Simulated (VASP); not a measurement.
# Driving VASP from ASE on B5W2

Do ASE scripts that read B5W2 from different structure formats give one answer, and do several routes find one equilibrium volume? All runs use PBE. Left out of this account: 1 further run (self-consistent run: a reference on another mesh). The start is a cell from a database of measured crystal structures.

Method: PBE; plane waves and PAW (B, W), in VASP 6.6.1.

**1. The structure**

It takes space group R-3m (No. 166, trigonal). Conventional cell: a = 3.011 Å, b = 3.011 Å, c = 20.930 Å, α = 90.00°, β = 90.00°, γ = 120.00°. Nearest to B lie 6 B at 1.78 to 1.92 Å and 4 W at 2.31 to 2.32 Å. B has 3 B at 1.74 Å and 6 W at 2.34 to 2.35 Å nearest. B has 6 B at 1.78 Å and 6 W at 2.59 Å nearest. W has 13 B at 2.31 to 2.59 Å nearest. Farther neighbours are not listed.

Structure file:

```xyz
7
Lattice="3.0110 0.0000 0.0000 -1.5055 -2.6076 0.0000 0.0000 1.7384 -6.9767" Properties=species:S:1:pos:R:3 pbc="T T T"
B     1.5055   -0.8692   -3.0837
B     0.0000    0.0000   -3.8930
B     1.5055   -0.8692   -0.0070
B     0.0000    0.0000   -6.9697
B     1.5055    0.8692   -3.4883
W     1.5055   -0.8692   -5.4069
W     0.0000    0.0000   -1.5698
```

**2. A single point (PBE, through ASE)**

A single point through ASE, with the structure read from a POSCAR.

File run.py:

```python
import numpy as np
from ase.calculators.vasp import Vasp
from ase.io import read
from ase.dft.bandgap import bandgap

atoms = read('structure.vasp')

calc = Vasp(
    xc='pbe',
    pp='PBE',
    prec='Accurate',
    encut=420,
    ediff=1e-06,
    nelm=100,
    ismear=-1,
    sigma=0.05,
    lreal=False,
    algo='Normal',
    nbands=20,
    lasph=True,
    lorbit=11,
    lwave=False,
    lcharg=False,
    kpar=8,
    isif=2,
    pp_version='64',
    setups={'B': '', 'W': ''},
    kpts=(12, 12, 12),
    gamma=True,
    txt='vasp.out',
)
atoms.calc = calc

print("energy (eV):", round(atoms.get_potential_energy(), 6))
print("Fermi level (eV):", round(calc.get_fermi_level(), 4))
print("forces (eV/A):")
print(np.round(atoms.get_forces(), 4))
print("stress (GPa, Voigt, tension positive):", np.round(atoms.get_stress() * 160.21766, 3))
gap, p1, p2 = bandgap(calc, direct=False)
print("gap on the mesh (eV):", round(gap, 4))
```

File structure.vasp:

```
B5W2
1.0
    3.0110000000      0.0000000000      0.0000000000
   -1.5055000000     -2.6076024908      0.0000000000
    0.0000000000      1.7384016605     -6.9766666667
B W
5 2
Direct
    0.8140000000      0.6280000000      0.4420000000
    0.1860000000      0.3720000000      0.5580000000
    0.6670000000      0.3340000000      0.0010000000
    0.3330000000      0.6660000000      0.9990000000
    0.5000000000      0.0000000000      0.5000000000
    0.9250000000      0.8500000000      0.7750000000
    0.0750000000      0.1500000000      0.2250000000
```

PAW data sets: B and W (PBE family, release 64).

On the command line:

```bash
$ export ASE_VASP_COMMAND="mpirun -np 8 vasp_std"
$ python run.py
```

Log:

```text
energy (eV): -57.411667
Fermi level (eV): 11.0505
forces (eV/A):
[[-0.     -0.     -0.3576]
 [ 0.      0.      0.3576]
 [ 0.     -0.     -0.4093]
 [ 0.      0.      0.4093]
 [ 0.      0.     -0.    ]
 [-0.      0.      0.4073]
 [ 0.     -0.     -0.4073]]
stress (GPa, Voigt, tension positive): [-29.596 -29.596 -25.973  -0.     -0.     -0.   ]
gap on the mesh (eV): 0.0
```

It took 26 s on 8 MPI ranks of Intel Xeon Platinum 8259CL at 2.50GHz (Skylake/Cascade Lake), shared host; peak memory 2 GiB.

Lines that name or quote the potential files are left out of all logs, and their timing lines are given in words.

ASE turned this into the INCAR:

```
ENCUT = 420.000000
SIGMA = 0.050000
EDIFF = 1.00e-06
ALGO = Normal
GGA = PE
PREC = Accurate
ISIF = 2
ISMEAR = -1
KPAR = 8
LORBIT = 11
NBANDS = 20
NELM = 100
LASPH = .TRUE.
LCHARG = .FALSE.
LWAVE = .FALSE.
LREAL = .FALSE.
```

The KPOINTS that ASE wrote:

```
KPOINTS created by Atomic Simulation Environment
0
Gamma
12 12 12
0 0 0
```

vasp.out:

```text
[banner, memory and clock lines left out]
running    8 mpi-ranks, on    1 nodes
 distrk:  each k-point on    1 cores,    8 groups
 distr:  one band on    1 cores,    1 groups

 POSCAR found type information on POSCAR B W
 POSCAR found :  2 types and       7 ions
|                                                                             |
|           W    W    AA    RRRRR   N    N  II  N    N   GGGG   !!!           |
|           W    W   A  A   R    R  NN   N  II  NN   N  G    G  !!!           |
|           W    W  A    A  R    R  N N  N  II  N N  N  G       !!!           |
|           W WW W  AAAAAA  RRRRR   N  N N  II  N  N N  G  GGG   !            |
|           WW  WW  A    A  R   R   N   NN  II  N   NN  G    G                |
|           W    W  A    A  R    R  N    N  II  N    N   GGGG   !!!           |
|                                                                             |
|     For optimal performance we recommend to set                             |
|       NCORE = 2 up to number-of-cores-per-socket                            |
|     NCORE specifies how many cores store one orbital (NPAR=cpu/NCORE).      |
|     This setting can greatly improve the performance of VASP for DFT.       |
|     The default, NCORE=1 might be grossly inefficient on modern             |
|     multi-core architectures or massively parallel machines. Do your        |
|     Unfortunately you need to use the default for GW and RPA                |
|     calculations (for HF NCORE is supported but not extensively tested      |
|     yet).                                                                   |
|                                                                             |

 LDA part: xc-table for (Slater+PW92), standard interpolation
 POSCAR, INCAR and KPOINTS ok, starting setup
 FFT: planning ... GRIDC
 FFT: planning ... GRID_SOFT
 FFT: planning ... GRID
 WAVECAR not read
 entering main loop
       N       E                     dE             d eps       ncg     rms          rms(c)
DAV:   1     0.637306631269E+02    0.63731E+02   -0.11086E+04  7560   0.103E+03
DAV:   2    -0.572606564725E+02   -0.12099E+03   -0.11577E+03  9076   0.261E+02
DAV:   3    -0.652119688936E+02   -0.79513E+01   -0.75817E+01 11240   0.529E+01
DAV:   4    -0.653576110355E+02   -0.14564E+00   -0.14374E+00 10564   0.589E+00
DAV:   5    -0.653600130251E+02   -0.24020E-02   -0.23858E-02 10584   0.691E-01    0.499E+01
DAV:   6    -0.581170947971E+02    0.72429E+01   -0.55069E+01 10608   0.331E+01    0.152E+01
DAV:   7    -0.576899245992E+02    0.42717E+00   -0.79460E+00 10092   0.179E+01    0.128E+01
DAV:   8    -0.574183628616E+02    0.27156E+00   -0.14622E+00 10268   0.696E+00    0.403E+00
DAV:   9    -0.574217653008E+02   -0.34024E-02   -0.87136E-02  9580   0.200E+00    0.232E-01
DAV:  10    -0.574209836661E+02    0.78163E-03   -0.34685E-03 10100   0.371E-01    0.958E-02
DAV:  11    -0.574209034564E+02    0.80210E-04   -0.47825E-04 10316   0.137E-01    0.278E-02
DAV:  12    -0.574208942805E+02    0.91759E-05   -0.21152E-05  9612   0.347E-02    0.784E-03
DAV:  13    -0.574208930507E+02    0.12297E-05   -0.16292E-06  6232   0.755E-03    0.210E-03
DAV:  14    -0.574208930272E+02    0.23491E-07   -0.22433E-07  5608   0.354E-03
   1 F= -.57420893E+02 E0= -.57411667E+02  d E =-.184528E-01
```

From OUTCAR (step 2):

```text
ion  position               nearest neighbor table
   1  0.814  0.628  0.442-   5 1.78   5 1.78   5 1.78   2 1.92   2 1.92   2 1.92   7 2.31   7 2.31
                             7 2.31   6 2.32
   2  0.186  0.372  0.558-   5 1.78   5 1.78   5 1.78   1 1.92   1 1.92   1 1.92   6 2.31   6 2.31
                             6 2.31   7 2.32
   3  0.667  0.334  0.001-   4 1.74   4 1.74   4 1.74   7 2.34   7 2.34   7 2.34   6 2.35   6 2.35
                             6 2.35
   4  0.333  0.666  0.999-   3 1.74   3 1.74   3 1.74   6 2.34   6 2.34   6 2.34   7 2.35   7 2.35
                             7 2.35
   5  0.500  0.000  0.500-   1 1.78   2 1.78   1 1.78   2 1.78   2 1.78   1 1.78   6 2.59   7 2.59
                             7 2.59   6 2.59   6 2.59   7 2.59
   6  0.925  0.850  0.775-   2 2.31   2 2.31   2 2.31   1 2.32   4 2.34   4 2.34   4 2.34   3 2.35
                             3 2.35   3 2.35   5 2.59   5 2.59   5 2.59   7 3.14
   7  0.075  0.150  0.225-   1 2.31   1 2.31   1 2.31   2 2.32   3 2.34   3 2.34   3 2.34   4 2.35
                             4 2.35   4 2.35   5 2.59   5 2.59   5 2.59   6 3.14

  LATTYP: Found a trigonal (rhomboedric) cell.
 ALAT       =     7.1899873513
 COS(alpha) =     0.9123129898

 Subroutine GETGRP returns: Found 12 space group operations
 (whereof 12 operations were pure point group operations)

The static configuration has the point symmetry D_3d.

 Found    189 irreducible k-points:

   k-points           NKPTS =    189   k-points in BZ     NKDIM =    189   number of bands    NBANDS=     20

   dimension x,y,z NGX =    20 NGY =   20 NGZ =   48
   dimension x,y,z NGXF=    40 NGYF=   40 NGZF=   96

   ENCUT  =  420.0 eV  30.87 Ry    5.56 a.u.   5.03  5.03 12.01*2*pi/ulx,y,z

   NELECT =      27.0000    total number of electrons

 k-points in reciprocal lattice and weights: KPOINTS created by Atomic Simulation Env
   0.00000000  0.00000000  0.00000000       0.001
   0.08333333  0.00000000  0.00000000       0.003
   0.16666667  0.00000000  0.00000000       0.003
   0.25000000 -0.00000000  0.00000000       0.003
   0.33333333  0.00000000  0.00000000       0.003
   0.41666667 -0.00000000  0.00000000       0.003
   0.50000000 -0.00000000  0.00000000       0.002
   0.00000000  0.08333333  0.00000000       0.003
   0.08333333  0.08333333  0.00000000       0.007
[...]
0.08333333  0.08333333  0.41666667       0.003
   0.00000000  0.00000000  0.50000000       0.001

 average (electrostatic) potential at core
       1 -23.6056       2 -23.6056       3 -22.9358       4 -22.9358       5 -23.9251
       6 -35.5717       7 -35.5717

 E-fermi :  11.0505

 k-point     1 :       0.0000    0.0000    0.0000
  band No.  band energies     occupation
    ...
     12       8.6407      2.00000
     13       8.6407      2.00000
     14       9.1509      2.00000
     15      10.2187      2.00000
     16      10.2187      2.00000
     17      11.6618      0.00001
     18      11.6618      0.00001
     19      12.7691      0.00000
     20      13.5834      0.00000

 k-point     2 :       0.0833    0.0000    0.0000
  band No.  band energies     occupation
    ...
     12       8.5182      2.00000
     13       8.9317      2.00000
     14       9.6278      2.00000
     15      10.2059      2.00000
     16      10.3620      2.00000
     17      11.8485      0.00000
     18      12.0913      0.00000
     19      13.1956      0.00000
     20      13.3778      0.00000

 k-point     3 :       0.1667    0.0000    0.0000
  band No.  band energies     occupation
    ...
     10       6.5706      2.00000
     11       7.9138      2.00000
     12       8.4368      2.00000
     13       9.4914      2.00000
     14       9.5190      2.00000
     15      11.2360      0.04785
     16      11.3126      0.01054
     17      12.1794      0.00000
     18      12.6848      0.00000
     19      12.9535      0.00000
    ...

  Total       10.1187615     10.1187615      8.8798212      0.0000000      0.0000000      0.0000000
  in kB      295.9632772    295.9632772    259.7255561      0.0000000      0.0000000      0.0000000
  external PRESSURE =     283.8840369 kB  Pullay stress =       0.0000000 kB

  energy-cutoff  :      420.00
  volume of cell :       54.78
      direct lattice vectors                 reciprocal lattice vectors
     3.011000000  0.000000000  0.000000000     0.332115576 -0.191747017 -0.047778309
    -1.505500000 -2.607602491  0.000000000     0.000000000 -0.383494035 -0.095556617
     0.000000000  1.738401660 -6.976666667     0.000000000  0.000000000 -0.143334926

 POSITION                                       TOTAL-FORCE (eV/Angst)
 -----------------------------------------------------------------------------------
      1.50550     -0.86920     -3.08369        -0.000000     -0.000000     -0.357601
      0.00000     -0.00000     -3.89298         0.000000      0.000000      0.357601
      1.50550     -0.86920     -0.00698         0.000000     -0.000000     -0.409256
      0.00000     -0.00000     -6.96969         0.000000      0.000000      0.409256
      1.50550      0.86920     -3.48833         0.000000      0.000000     -0.000000
      1.50550     -0.86920     -5.40692        -0.000000      0.000000      0.407311
      0.00000     -0.00000     -1.56975         0.000000     -0.000000     -0.407311
 -----------------------------------------------------------------------------------
    total drift:                               -0.000000     -0.000000      0.000000

  FREE ENERGIE OF THE ION-ELECTRON SYSTEM (eV)
  ---------------------------------------------------
  free  energy   TOTEN  =       -57.4208930272 eV

  energy  without entropy=      -57.4024402562  energy(sigma->0) =      -57.41166664

 total charge
# of ion       s       p       d       tot
------------------------------------------
    1        0.673   1.378   0.000   2.050
    2        0.673   1.378   0.000   2.050
    3        0.673   1.404   0.000   2.076
    4        0.673   1.404   0.000   2.076
    5        0.666   1.348   0.000   2.014
    6        0.546   0.746   4.630   5.922
    7        0.546   0.746   4.630   5.922
--------------------------------------------------
tot          4.448   8.403   9.260  22.111

[... 3 further parts left out ...]
```

This run has no spin polarisation. Its electron count is odd, so without a moment it is a metal by construction. At this level the cell is under a pressure of 28.4 GPa, so at these settings it is away from equilibrium. The data set W keeps the semicore shell frozen, which is cheaper and a little less accurate.

Numbers from this step:

| Property | Result |
| --- | --- |
| electronic steps | 14 |
| electrons | 27 |
| bands | 20 |
| irreducible k points | 189 |
| symmetry operations | 12 |
| free energy (TOTEN) | -57.4209 eV |
| energy at zero smearing | -57.4117 eV |
| Fermi energy | 11.05 eV |
| pressure | 28.39 GPa |
| metallic | yes |

Force by atom:

```csv
atom,x (eV/Å),y (eV/Å),z (eV/Å),size
B1,0.000,0.000,-0.358,0.358
B2,0.000,0.000,0.358,0.358
B3,0.000,0.000,-0.409,0.409
B4,0.000,0.000,0.409,0.409
B5,0.000,0.000,0.000,0.000
W6,0.000,0.000,0.407,0.407
W7,0.000,0.000,-0.407,0.407
```

The pressure is 28.39 GPa and the largest force 0.409 eV/Å, so the cell is not at a minimum at these settings.

[end of part 1 of 3]

[Lines on the potential files, build, host, timing and source positions are cut from VASP's logs without a mark.]

[Logs are printed without paths, hosts, clocks, repeated set-up lines and the standing remarks that a program may print on its own settings, such as how far it seeks lower states.]

[Hosts, paths, dates, database ids (printed as entryN), source tags and the programs' standing remarks are cut or masked in the printed files.]

[A measured line is paired with the nearest computed mode of its activity, which favours agreement.]

[In band tables of VASP the shares of atoms and orbitals are scaled to a sum of 1 inside the atoms' spheres.]
